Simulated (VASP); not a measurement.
Li2Se (antifluorite):

```
Li2Se
1.0
    0.00000     3.00000     3.00000
    3.00000     0.00000     3.00000
    3.00000     3.00000     0.00000
Li Se
2 1
Cartesian
  1.50000   1.50000   1.50000
  4.50000   4.50000   4.50000
  0.00000   0.00000   0.00000
```

The lowest empty band near X, direction across the valley's axis, from mBJ (TB09) with spin-orbit coupling in VASP (PAW); its two spin partners are averaged. The gap over the points computed is 4.07 eV, and the next band on that side lies 2.80 eV away at the edge.

Run with 520 eV cut-off, 7×7×7 Γ-centred mesh, Gaussian smearing of 0.050 eV, potentials Li_sv Se.

```tsv
distance from the edge in k (1/Å)	distance in energy (meV)
0.018	3.5
0.025	6.7
0.035	13.0
0.050	26.5
0.070	51.8
```

Question: Fit E(1 + αE) = ħ²k²/2m* (ħ²/2m0 = 3.810 eV Å²) and predict the row at 0.095 1/Å.

Answer: The rows don't resolve α, so a parabola serves: the electron mass is m* = 0.360 m0, and so 95.5 meV. The run gave 95.0 meV, -0.5 meV from the fit.

Left out are points under 3 meV from the edge, since the levels carry 0.1 meV, and points farther than half the way to the next band.

The compound is Li2Se in the antifluorite structure. The cell was not relaxed at this level.
